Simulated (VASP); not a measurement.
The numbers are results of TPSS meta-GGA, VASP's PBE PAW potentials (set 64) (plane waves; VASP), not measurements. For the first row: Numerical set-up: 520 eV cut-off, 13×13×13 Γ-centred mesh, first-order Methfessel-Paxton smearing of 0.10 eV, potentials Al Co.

| system | energy (eV/atom) |
|---|---|
| CoAl (CsCl type) | -11.9802 |
| Al (fcc) | -7.9248 |
| Co (hcp) | -14.8082 |

The references are the elements' solids at the same level; no temperature or zero-point terms are added.

What is the formation energy per atom of CoAl?

The references average (1×(-7.9248) + 1×(-14.8082))/2 = -11.3665 eV, so the formation energy is -11.9802 − (-11.3665) = -0.614 eV/atom.
